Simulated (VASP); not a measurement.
Calculation: optB88-vdW, VASP's PBE PAW potentials (set 64) (plane waves; VASP).

The input files of a VASP run:

**INCAR**
```
! general
SYSTEM  =Pd
PREC    =Accurate
ENCUT   =520   ! plane-wave cut-off (eV)
LREAL   =F   ! projection in real space or not
LASPH   =T   ! aspherical one-centre terms

! electronic loop
EDIFF   =1E-7
NELM    =100   ! most electronic steps
ALGO    =Normal   ! blocked Davidson
LMAXMIX =4

! smearing
ISMEAR  =1
SIGMA   =0.1   ! width (eV)

! functional
GGA     =BO
LUSE_VDW=T
AGGAC   =0.0
PARAM1  =0.1833333333
PARAM2  =0.22

! ions
ISIF    =2   ! forces and stress, cell fixed

! output
LWAVE   =F
LCHARG  =F
```

**POSCAR**
```
Pd
2.007450
  0.0000000000   1.0000000138   1.0000000138
  1.0000000138   0.0000000000   1.0000000138
  1.0000000138   1.0000000138   0.0000000000
Pd
1
Direct
  0.0000000000   0.0000000000   0.0000000000
```

**KPOINTS**
```
K-points
0
G
16 16 16
```

POTCAR, in this order: Pd (PBE.64 set). Program: vasp_std.

What VASP printed:

File OUTCAR:
```
 ion  position               nearest neighbor table
   1  0.000  0.000  0.000-
  LATTYP: Found a face centered cubic cell.
 ALAT       =     4.0149000554
 Subroutine PRICEL returns:
 Original cell was already a primitive cell.
 Subroutine GETGRP returns: Found 48 space group operations
The static configuration has the point symmetry O_h .
The dynamic configuration has the point symmetry O_h .
 Subroutine INISYM returns: Found 48 space group operations
 Subroutine IBZKPT returns following result:
 Found    145 irreducible k-points:

 Following reciprocal coordinates:
            Coordinates               Weight
  0.000000  0.000000  0.000000      1.000000
  0.062500  0.000000  0.000000      8.000000
  0.125000  0.000000  0.000000      8.000000
  0.187500  0.000000  0.000000      8.000000
  0.250000  0.000000  0.000000      8.000000
  0.312500  0.000000  0.000000      8.000000
  0.375000  0.000000  0.000000      8.000000
  0.437500  0.000000  0.000000      8.000000
  0.500000  0.000000  0.000000      4.000000
  0.062500  0.062500  0.000000      6.000000
  0.125000  0.062500  0.000000     24.000000
  0.187500  0.062500  0.000000     24.000000
  0.250000  0.062500  0.000000     24.000000
  0.312500  0.062500  0.000000     24.000000
  0.375000  0.062500  0.000000     24.000000
  0.437500  0.062500  0.000000     24.000000
  0.500000  0.062500  0.000000     24.000000
 -0.437500  0.062500  0.000000     24.000000
 -0.375000  0.062500  0.000000     24.000000
 -0.312500  0.062500  0.000000     24.000000
 -0.250000  0.062500  0.000000     24.000000
 -0.187500  0.062500  0.000000     24.000000
 -0.125000  0.062500  0.000000     24.000000
 -0.062500  0.062500  0.000000     12.000000
  0.125000  0.125000  0.000000      6.000000
...
```

File OSZICAR:
```
       N       E                     dE             d eps       ncg     rms          rms(c)
DAV:   1     0.415442027178E+02    0.41544E+02   -0.52618E+03  2634   0.103E+03
DAV:   2    -0.201192664473E+01   -0.43556E+02   -0.42350E+02  2740   0.189E+02
DAV:   3    -0.241515507733E+01   -0.40323E+00   -0.39892E+00  3168   0.211E+01
DAV:   4    -0.241733558843E+01   -0.21805E-02   -0.21804E-02  3011   0.138E+00
DAV:   5    -0.241736467568E+01   -0.29087E-04   -0.29086E-04  3084   0.140E-01    0.575E+00
DAV:   6    -0.220450437920E+01    0.21286E+00   -0.11659E+00  2661   0.974E+00    0.278E+00
DAV:   7    -0.219825097042E+01    0.62534E-02   -0.25674E-03  2808   0.704E-01    0.156E+00
DAV:   8    -0.219541581997E+01    0.28352E-02   -0.92403E-04  2757   0.265E-01    0.186E-02
DAV:   9    -0.219542376653E+01   -0.79466E-05   -0.87150E-06  3805   0.287E-02    0.843E-03
DAV:  10    -0.219542665776E+01   -0.28912E-05   -0.18564E-06  2802   0.171E-02    0.133E-03
DAV:  11    -0.219542658425E+01    0.73515E-07   -0.24450E-08  1804   0.127E-03
   1 F= -.21954266E+01 E0= -.21951710E+01  d E =-.766831E-03
```

File OUTCAR:
```
------------------------ aborting loop because EDIFF is reached ----------------------------------------
  FORCE on cell =-STRESS in cart. coord.  units (eV):
  Direction    XX          YY          ZZ          XY          YZ          ZX
  --------------------------------------------------------------------------------------
  Total       -0.8854951     -0.8854951     -0.8854951      0.0000000      0.0000000      0.0000000
  in kB      -87.6864587    -87.6864587    -87.6864587      0.0000000      0.0000000      0.0000000
  external PRESSURE =     -87.6864587 kB  Pullay stress =       0.0000000 kB
  volume of cell :       16.18
      direct lattice vectors                 reciprocal lattice vectors
     0.000000000  2.007450028  2.007450028    -0.249072203  0.249072203  0.249072203
     2.007450028  0.000000000  2.007450028     0.249072203 -0.249072203  0.249072203
     2.007450028  2.007450028  0.000000000     0.249072203  0.249072203 -0.249072203
 POSITION                                       TOTAL-FORCE (eV/Angst)
 -----------------------------------------------------------------------------------
      0.00000      0.00000      0.00000         0.000000      0.000000      0.000000
 -----------------------------------------------------------------------------------
    total drift:                               -0.000000      0.000000     -0.000000
  FREE ENERGIE OF THE ION-ELECTRON SYSTEM (eV)
  ---------------------------------------------------
  free  energy   TOTEN  =        -2.1954265842 eV

  energy  without entropy=       -2.1946597528  energy(sigma->0) =       -2.19517097
```
(Selected blocks of OUTCAR.)

The compound is Pd in the fcc structure. This cell is one point of a volume scan, at 1.06 of the reference volume.
